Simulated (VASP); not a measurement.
# TiB2: accuracy against cost in the smearing and k-mesh, part 2 of 4

A convergence test on TiB2: the smearing and k-mesh. The atoms are off their equilibrium sites, so that forces can be compared too. The series runs use r2SCAN. The atoms of the start are displaced at random from the sites of a P6/mmm cell.

VASP 6.6.1; r2SCAN; plane waves and PAW (Ti_sv, B).

So far. Step 6 (Smearing: ISMEAR = 0, SIGMA = 0.5): Against the run before the energy at zero width moves by -0.73 meV an atom and the pressure by +0.14 GPa, after 13 cycles in 39 s. The entropy term T·S comes to 17.35 meV an atom in size.

### Step 7. Smearing: ISMEAR = 1, SIGMA = 0.01

INCAR

```
SYSTEM = TiB2
PREC = Accurate
ENCUT = 420
EDIFF = 1E-06
NELM = 100
ISMEAR = 1
SIGMA = 0.01
LREAL = .FALSE.
ALGO = Normal
METAGGA = R2SCAN
LASPH = .TRUE.
NBANDS = 15
LORBIT = 11
LWAVE = .FALSE.
LCHARG = .FALSE.
KPAR = 4
ISIF = 2
```

POSCAR

```
TiB2
1.0
    3.0292000000      0.0000000000      0.0000000000
   -1.5146000000      2.6233641531      0.0000000000
    0.0000000000      0.0000000000      3.2284000000
Ti B
1 2
Direct
   -0.0033710000     -0.0139150000     -0.0152660000
    0.3230640000      0.6468110000      0.5027410000
    0.6648230000      0.3331590000      0.4940860000
```

KPOINTS

```
Automatic mesh
0
Gamma
10 10 8
0 0 0
```

Potentials, in the order of the species: Ti_sv and B (PBE family, release 64).

Run with:

```console
$ mpirun -np 4 vasp_std
```

Log:

```text
[... set-up lines as in an earlier step ...]
 entering main loop
       N       E                     dE             d eps       ncg     rms          rms(c)
DAV:   1     0.103194934017E+03    0.10319E+03   -0.80582E+03 12158   0.123E+03
DAV:   2    -0.320398896360E+02   -0.13523E+03   -0.13100E+03 12855   0.341E+02
DAV:   3    -0.392435128420E+02   -0.72036E+01   -0.71248E+01 18074   0.766E+01
DAV:   4    -0.394198959547E+02   -0.17638E+00   -0.17594E+00 14507   0.108E+01
[...]
DAV:  11    -0.309179965194E+02    0.63601E-04   -0.28733E-04 15025   0.198E-01    0.662E-02
DAV:  12    -0.309179922885E+02    0.42310E-05   -0.33712E-05 18193   0.537E-02    0.123E-02
DAV:  13    -0.309179924197E+02   -0.13121E-06   -0.15674E-06 11819   0.163E-02
   1 F= -.30917992E+02 E0= -.30917996E+02  d E =0.112371E-04
```

Elapsed: 39 s, on 4 MPI ranks of Intel Xeon 6975P-C (Granite Rapids), shared host; peak memory 0.86 GiB.

OUTCAR, selected parts (step 7):

```text
  Total        0.1549468     -0.1554548      0.0611312     -0.0095542      0.0098816     -0.0259178
  in kB        9.6765246     -9.7082498      3.8176788     -0.5966644      0.6171131     -1.6185817
  external PRESSURE =       1.2619845 kB  Pullay stress =       0.0000000 kB

 POSITION                                       TOTAL-FORCE (eV/Angst)
 -----------------------------------------------------------------------------------
      1.52546      2.58686      3.17912        -0.196263      0.149436      0.655202
     -0.00103      1.69682      1.62305         0.028307      0.625730     -0.478365
      1.50928      0.87400      1.59511         0.167957     -0.775167     -0.176836
 -----------------------------------------------------------------------------------
    total drift:                               -0.000008      0.000243     -0.001499

  FREE ENERGIE OF THE ION-ELECTRON SYSTEM (eV)
  ---------------------------------------------------
  free  energy   TOTEN  =       -30.9179924197 eV

  energy  without entropy=      -30.9180036568  energy(sigma->0) =      -30.91799617

[... 2 parts as in an earlier step ...]

[... 1 further part left out ...]
[key lines of the parts left out:]
E-fermi :  10.0586
```

Against the first of the series the energy at zero width stays within 0.01 meV an atom and the pressure within 0.01 GPa, after 13 cycles in 39 s. The entropy term T·S comes to 0.00 meV an atom in size.

### Step 8. Smearing: ISMEAR = 1, SIGMA = 0.05

INCAR, as its differences from that of step 7:

```diff
@@ -6,3 +6,3 @@
 ISMEAR = 1
-SIGMA = 0.01
+SIGMA = 0.05
 LREAL = .FALSE.
```

POSCAR is that of step 7.

KPOINTS is that of step 7.

Run with:

```console
$ mpirun -np 4 vasp_std
```

Log:

```text
[... set-up lines as in an earlier step ...]
 entering main loop
       N       E                     dE             d eps       ncg     rms          rms(c)
DAV:   1     0.103194872542E+03    0.10319E+03   -0.80582E+03 12158   0.123E+03
DAV:   2    -0.320399153049E+02   -0.13523E+03   -0.13100E+03 12855   0.341E+02
DAV:   3    -0.392437092204E+02   -0.72038E+01   -0.71248E+01 18074   0.766E+01
DAV:   4    -0.394200790942E+02   -0.17637E+00   -0.17603E+00 14507   0.108E+01
[...]
DAV:  11    -0.309179604159E+02    0.69591E-04   -0.31050E-04 14983   0.206E-01    0.653E-02
DAV:  12    -0.309179570231E+02    0.33928E-05   -0.33175E-05 18144   0.526E-02    0.126E-02
DAV:  13    -0.309179571441E+02   -0.12097E-06   -0.16333E-06 11982   0.167E-02
   1 F= -.30917957E+02 E0= -.30917974E+02  d E =0.517806E-04
```

Run time: 39 s. Hardware: 4 MPI ranks; peak memory 0.86 GiB; 2.5 min of CPU time.

From OUTCAR (step 8):

```text
  Total        0.1536632     -0.1513296      0.0586076     -0.0180302      0.0090566     -0.0253216
  in kB        9.5963605     -9.4506285      3.6600804     -1.1259984      0.5655921     -1.5813506
  external PRESSURE =       1.2686041 kB  Pullay stress =       0.0000000 kB

 POSITION                                       TOTAL-FORCE (eV/Angst)
 -----------------------------------------------------------------------------------
      1.52546      2.58686      3.17912        -0.195805      0.150103      0.655499
     -0.00103      1.69682      1.62305         0.024505      0.628730     -0.473644
      1.50928      0.87400      1.59511         0.171299     -0.778833     -0.181856
 -----------------------------------------------------------------------------------
    total drift:                               -0.000006      0.000241     -0.001487

  FREE ENERGIE OF THE ION-ELECTRON SYSTEM (eV)
  ---------------------------------------------------
  free  energy   TOTEN  =       -30.9179571441 eV

  energy  without entropy=      -30.9180089246  energy(sigma->0) =      -30.91797440

[... 2 parts as in an earlier step ...]

[... 1 further part left out ...]
[key lines of the parts left out:]
E-fermi :  10.0746
```

Against the run before the energy at zero width moves by +0.01 meV an atom while the pressure stays within 0.01 GPa, after 13 cycles in 39 s. The entropy term T·S comes to 0.02 meV an atom in size.

### Step 9. Smearing: ISMEAR = 1, SIGMA = 0.1

INCAR, as its differences from that of step 8:

```diff
@@ -6,3 +6,3 @@
 ISMEAR = 1
-SIGMA = 0.05
+SIGMA = 0.1
 LREAL = .FALSE.
```

POSCAR is that of step 8.

KPOINTS is that of step 8.

Run with:

```console
$ mpirun -np 4 vasp_std
```

Log:

```text
[... set-up lines as in an earlier step ...]
 entering main loop
       N       E                     dE             d eps       ncg     rms          rms(c)
DAV:   1     0.103194760751E+03    0.10319E+03   -0.80582E+03 12158   0.123E+03
DAV:   2    -0.320398941504E+02   -0.13523E+03   -0.13100E+03 12855   0.341E+02
DAV:   3    -0.392439460186E+02   -0.72041E+01   -0.71258E+01 18074   0.766E+01
DAV:   4    -0.394203288816E+02   -0.17638E+00   -0.17606E+00 14507   0.108E+01
[...]
DAV:  11    -0.309180456326E+02    0.69071E-04   -0.31244E-04 14975   0.206E-01    0.651E-02
DAV:  12    -0.309180423240E+02    0.33086E-05   -0.32278E-05 18058   0.519E-02    0.129E-02
DAV:  13    -0.309180424095E+02   -0.85447E-07   -0.17142E-06 12085   0.172E-02
   1 F= -.30918042E+02 E0= -.30917882E+02  d E =-.481555E-03
```

Elapsed: 39 s, on 4 MPI ranks; peak memory 0.87 GiB; 2.5 min of CPU time.

OUTCAR, selected parts (step 9):

```text
  Total        0.1390752     -0.1326557      0.0548152     -0.0190650      0.0062668     -0.0243813
  in kB        8.6853313     -8.2844282      3.4232449     -1.1906238      0.3913629     -1.5226261
  external PRESSURE =       1.2747160 kB  Pullay stress =       0.0000000 kB

 POSITION                                       TOTAL-FORCE (eV/Angst)
 -----------------------------------------------------------------------------------
      1.52546      2.58686      3.17912        -0.196394      0.151068      0.653221
     -0.00103      1.69682      1.62305         0.026039      0.635930     -0.471681
      1.50928      0.87400      1.59511         0.170355     -0.786997     -0.181541
 -----------------------------------------------------------------------------------
    total drift:                               -0.000002      0.000244     -0.001434

  FREE ENERGIE OF THE ION-ELECTRON SYSTEM (eV)
  ---------------------------------------------------
  free  energy   TOTEN  =       -30.9180424095 eV

  energy  without entropy=      -30.9175608548  energy(sigma->0) =      -30.91788189

[... 2 parts as in an earlier step ...]

[... 1 further part left out ...]
[key lines of the parts left out:]
E-fermi :  10.0789
```

Against the run before the energy at zero width moves by +0.03 meV an atom while the pressure stays within 0.01 GPa, after 13 cycles in 39 s. The entropy term T·S comes to 0.16 meV an atom in size.

### Step 10. Smearing: ISMEAR = 1, SIGMA = 0.2

INCAR, as its differences from that of step 9:

```diff
@@ -6,3 +6,3 @@
 ISMEAR = 1
-SIGMA = 0.1
+SIGMA = 0.2
 LREAL = .FALSE.
```

POSCAR is that of step 9.

KPOINTS is that of step 9.

Run with:

```console
$ mpirun -np 4 vasp_std
```

Log:

```text
[... set-up lines as in an earlier step ...]
 entering main loop
       N       E                     dE             d eps       ncg     rms          rms(c)
DAV:   1     0.103194314737E+03    0.10319E+03   -0.80582E+03 12158   0.123E+03
DAV:   2    -0.320397049556E+02   -0.13523E+03   -0.13101E+03 12855   0.341E+02
DAV:   3    -0.392448233136E+02   -0.72051E+01   -0.71268E+01 18074   0.766E+01
DAV:   4    -0.394211904157E+02   -0.17637E+00   -0.17610E+00 14507   0.108E+01
[...]
DAV:  11    -0.309191264816E+02    0.66995E-04   -0.29770E-04 14961   0.202E-01    0.655E-02
DAV:  12    -0.309191224652E+02    0.40164E-05   -0.32851E-05 18107   0.530E-02    0.127E-02
DAV:  13    -0.309191225361E+02   -0.70862E-07   -0.16753E-06 11852   0.171E-02
   1 F= -.30919123E+02 E0= -.30918105E+02  d E =-.305200E-02
```

Wall time 39 s (4 MPI ranks); peak memory 0.86 GiB; 2.5 min of CPU time.

Parts of OUTCAR (step 10):

```text
  Total        0.1212779     -0.1087727      0.0509726     -0.0194649      0.0103347     -0.0243835
  in kB        7.5738791     -6.7929206      3.1832732     -1.2155962      0.6454074     -1.5227634
  external PRESSURE =       1.3214106 kB  Pullay stress =       0.0000000 kB

 POSITION                                       TOTAL-FORCE (eV/Angst)
 -----------------------------------------------------------------------------------
      1.52546      2.58686      3.17912        -0.196888      0.151884      0.650090
     -0.00103      1.69682      1.62305         0.024913      0.657231     -0.475245
      1.50928      0.87400      1.59511         0.171975     -0.809115     -0.174845
 -----------------------------------------------------------------------------------
    total drift:                                0.000003      0.000265     -0.001406

  FREE ENERGIE OF THE ION-ELECTRON SYSTEM (eV)
  ---------------------------------------------------
  free  energy   TOTEN  =       -30.9191225361 eV

  energy  without entropy=      -30.9160705325  energy(sigma->0) =      -30.91810520

[... 2 parts as in an earlier step ...]

[... 1 further part left out ...]
[key lines of the parts left out:]
E-fermi :  10.0816
```

Against the run before the energy at zero width moves by -0.07 meV an atom while the pressure stays within 0.01 GPa, after 13 cycles in 39 s. The entropy term T·S comes to 1.02 meV an atom in size.

### Step 11. Smearing: ISMEAR = 1, SIGMA = 0.5

INCAR, as its differences from that of step 10:

```diff
@@ -6,3 +6,3 @@
 ISMEAR = 1
-SIGMA = 0.2
+SIGMA = 0.5
 LREAL = .FALSE.
```

POSCAR is that of step 10.

KPOINTS is that of step 10.

Run with:

```console
$ mpirun -np 4 vasp_std
```

Log:

```text
[... set-up lines as in an earlier step ...]
 entering main loop
       N       E                     dE             d eps       ncg     rms          rms(c)
DAV:   1     0.103194193836E+03    0.10319E+03   -0.80582E+03 12158   0.123E+03
DAV:   2    -0.320376935021E+02   -0.13523E+03   -0.13104E+03 12855   0.341E+02
DAV:   3    -0.392462863354E+02   -0.72086E+01   -0.71291E+01 18074   0.766E+01
DAV:   4    -0.394225269251E+02   -0.17624E+00   -0.17604E+00 14507   0.108E+01
[...]
DAV:  11    -0.309212653492E+02    0.65636E-04   -0.27918E-04 14927   0.197E-01    0.660E-02
DAV:  12    -0.309212605098E+02    0.48395E-05   -0.33926E-05 18161   0.546E-02    0.124E-02
DAV:  13    -0.309212605918E+02   -0.82056E-07   -0.16641E-06 11804   0.169E-02
   1 F= -.30921261E+02 E0= -.30922856E+02  d E =0.478574E-02
```

Run time: 39 s. Hardware: 4 MPI ranks; peak memory 0.85 GiB; 2.5 min of CPU time.

Parts of OUTCAR (step 11):

```text
  Total        0.1157376     -0.0962977     -0.0008624     -0.0192688      0.0144540     -0.0246597
  in kB        7.2278819     -6.0138482     -0.0538543     -1.2033457      0.9026583     -1.5400155
  external PRESSURE =       0.3867265 kB  Pullay stress =       0.0000000 kB

 POSITION                                       TOTAL-FORCE (eV/Angst)
 -----------------------------------------------------------------------------------
      1.52546      2.58686      3.17912        -0.199240      0.152978      0.646948
     -0.00103      1.69682      1.62305         0.023247      0.687070     -0.488245
      1.50928      0.87400      1.59511         0.175993     -0.840048     -0.158703
 -----------------------------------------------------------------------------------
    total drift:                                0.000008      0.000288     -0.001416

  FREE ENERGIE OF THE ION-ELECTRON SYSTEM (eV)
  ---------------------------------------------------
  free  energy   TOTEN  =       -30.9212605918 eV

  energy  without entropy=      -30.9260463273  energy(sigma->0) =      -30.92285584

[... 2 parts as in an earlier step ...]

[... 1 further part left out ...]
[key lines of the parts left out:]
E-fermi :  10.1187
```

Against the run before the energy at zero width moves by -1.58 meV an atom and the pressure by -0.09 GPa, after 13 cycles in 39 s. The entropy term T·S comes to 1.60 meV an atom in size.

### Step 12. Smearing: ISMEAR = -5

INCAR, as its differences from that of step 11:

```diff
@@ -5,4 +5,4 @@
 NELM = 100
-ISMEAR = 1
-SIGMA = 0.5
+ISMEAR = -5
+SIGMA = 0.05
 LREAL = .FALSE.
```

POSCAR is that of step 11.

KPOINTS is that of step 11.

Run with:

```console
$ mpirun -np 4 vasp_std
```

Log:

```text
[... set-up lines as in an earlier step ...]
 entering main loop
       N       E                     dE             d eps       ncg     rms          rms(c)
DAV:   1     0.103258249976E+03    0.10326E+03   -0.80582E+03 12158   0.123E+03
DAV:   2    -0.320310461972E+02   -0.13529E+03   -0.13167E+03 12855   0.341E+02
DAV:   3    -0.392449145145E+02   -0.72139E+01   -0.71553E+01 18074   0.766E+01
DAV:   4    -0.394212391024E+02   -0.17632E+00   -0.17608E+00 14507   0.108E+01
[...]
DAV:  11    -0.309191809381E+02    0.49904E-04   -0.28067E-04 14943   0.197E-01    0.663E-02
DAV:  12    -0.309191803713E+02    0.56680E-06   -0.36158E-05 18161   0.570E-02    0.120E-02
DAV:  13    -0.309191805034E+02   -0.13206E-06   -0.16749E-06 11852   0.168E-02
   1 F= -.30919181E+02 E0= -.30919181E+02  d E =0.000000E+00
 -----------------------------------------------------------------------------
|                                                                             |
|           W    W    AA    RRRRR   N    N  II  N    N   GGGG   !!!           |
|           W    W   A  A   R    R  NN   N  II  NN   N  G    G  !!!           |
|           W    W  A    A  R    R  N N  N  II  N N  N  G       !!!           |
|           W WW W  AAAAAA  RRRRR   N  N N  II  N  N N  G  GGG   !            |
|           WW  WW  A    A  R   R   N   NN  II  N   NN  G    G                |
|           W    W  A    A  R    R  N    N  II  N    N   GGGG   !!!           |
|                                                                             |
|     Tetrahedron method does not include variations of the Fermi             |
|     occupations, so forces and stress will be inaccurate. We suggest        |
|     using a different smearing scheme ISMEAR = 1 or 2 for metals in         |
|     relaxations.                                                            |
|                                                                             |
 -----------------------------------------------------------------------------
```

Elapsed: 39 s, on 4 MPI ranks; peak memory 0.89 GiB; 2.5 min of CPU time.

Parts of OUTCAR (step 12):

```text
  Total        0.1239156     -0.0970435      0.0243895     -0.0184325     -0.0013559     -0.0234926
  in kB        7.7386081     -6.0604284      1.5231402     -1.1511228     -0.0846791     -1.4671258
  external PRESSURE =       1.0671067 kB  Pullay stress =       0.0000000 kB

 POSITION                                       TOTAL-FORCE (eV/Angst)
 -----------------------------------------------------------------------------------
      1.52546      2.58686      3.17912        -0.192112      0.149122      0.654931
     -0.00103      1.69682      1.62305         0.020500      0.650989     -0.465037
      1.50928      0.87400      1.59511         0.171612     -0.800111     -0.189895
 -----------------------------------------------------------------------------------
    total drift:                                0.000002      0.000245     -0.001219

  FREE ENERGIE OF THE ION-ELECTRON SYSTEM (eV)
  ---------------------------------------------------
  free  energy   TOTEN  =       -30.9191805034 eV

  energy  without entropy=      -30.9191805034  energy(sigma->0) =      -30.91918050

[... 2 parts as in an earlier step ...]

[... 1 further part left out ...]
[key lines of the parts left out:]
E-fermi :  10.2004
```

With tetrahedra the forces and stress of a metal are not exact derivatives of the energy.

Against the first of the series the energy at zero width moves by -0.39 meV an atom and the pressure by -0.02 GPa, after 13 cycles in 39 s.

### Step 13. The smearing series as a table

This step: convergence of r2SCAN results with the smearing; plane waves and PAW (VASP 6.6.1).

No new run; the numbers come from the runs before.

One cell and one 10×10×8 mesh. Free energy against width, by row:

| Gaussian width σ (eV) | free energy less that at the narrowest width (meV/atom) |
| --- | --- |
| 0.01 | 0 |
| 0.05 | -0.14 |
| 0.1 | -0.63 |
| 0.2 | -2.2 |
| 0.5 | -9.78 |

Differences are taken from the run with ISMEAR = 0, SIGMA = 0.01. Results of the series, by row:

| setting | status | energy less the reference (meV/atom) | pressure (GPa) | largest force difference (meV/Å) | SCF cycles | wall time (s) |
| --- | --- | --- | --- | --- | --- | --- |
| ISMEAR = 0, SIGMA = 0.01 | converged | 0 | 0.1272 | 0 | 13 | 41 |
| ISMEAR = 0, SIGMA = 0.05 | converged | 0.01178 | 0.1287 | 9.411 | 13 | 40 |
| ISMEAR = 0, SIGMA = 0.1 | converged | -0.01591 | 0.133 | 25.23 | 13 | 39 |
| ISMEAR = 0, SIGMA = 0.2 | converged | -0.3806 | 0.1446 | 48.04 | 13 | 39 |
| ISMEAR = 0, SIGMA = 0.5 | converged | -1.112 | 0.2813 | 66.63 | 13 | 39 |
| ISMEAR = 1, SIGMA = 0.01 | converged | 1.23e-4 | 0.1262 | 2.803 | 13 | 39 |
| ISMEAR = 1, SIGMA = 0.05 | converged | 0.00738 | 0.1269 | 2.217 | 13 | 39 |
| ISMEAR = 1, SIGMA = 0.1 | converged | 0.03822 | 0.1275 | 10.17 | 13 | 39 |
| ISMEAR = 1, SIGMA = 0.2 | converged | -0.03622 | 0.1321 | 32.29 | 13 | 39 |
| ISMEAR = 1, SIGMA = 0.5 | converged | -1.62 | 0.03867 | 63.22 | 13 | 39 |
| ISMEAR = -5 | converged | -0.3947 | 0.1067 | 23.63 | 13 | 39 |

(Continued in part 3 of 4.)

[Lines on the potential files, build, host, timing and source positions are cut from VASP's logs without a mark.]

[Logs are printed without paths, hosts, clocks, repeated set-up lines and the standing remarks that a program may print on its own settings, such as how far it seeks lower states.]

[Hosts, paths, dates, database ids (printed as entryN), source tags and the programs' standing remarks are cut or masked in the printed files.]

[A measured line is paired with the nearest computed mode of its activity, which favours agreement.]

[In band tables of VASP the shares of atoms and orbitals are scaled to a sum of 1 inside the atoms' spheres.]
